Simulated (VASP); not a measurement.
Data:

```
CELL_PARAMETERS angstrom
      4.51645     0.00000     0.00000
      0.00000     4.51645     0.00000
      0.00000     0.00000     4.51645
ATOMIC_POSITIONS crystal
  Cs 0.00000 0.00000 0.00000
  I  0.50000 0.50000 0.50000
```

The numbers are results of PBEsol GGA, VASP's PBE PAW potentials (set 64) (plane waves; VASP), not measurements. Settings: 480 eV cut-off, 6×6×6 Γ-centred mesh, Gaussian smearing of 0.050 eV, potentials Cs_sv I.

Stress in GPa, positive for a compressed cell; the cube axes lie along x, y and z, and the ions stay on their sites.

```tsv
strain	σxx	σyy	σzz
none	-0.03	-0.03	-0.03
εyy = -2.0 %	0.11	0.49	0.11
εxx = +2.0 %, εyy = +2.0 %, εzz = +2.0 %	-0.67	-0.67	-0.67
```

Q: Fit C11 and C12 to these rows, and predict the stress for εxx = +4.0 %, εyy = +4.0 %, εzz = +4.0 %.

A: Least squares on Δσ_i = −C11 ε_i − C12 (ε_j + ε_k) over all components shown gives C11 = 24 GPa and C12 = 5 GPa, and so σxx, σyy, σzz = -1.34, -1.34, -1.34 GPa. The run gave -1.12, -1.12, -1.12 GPa; the difference holds the non-linear terms and numerical noise.

Left out are shears, moved atoms, failed runs and, from the fit, strains over 2.5 %.

The compound is CsI in the CsCl type structure.
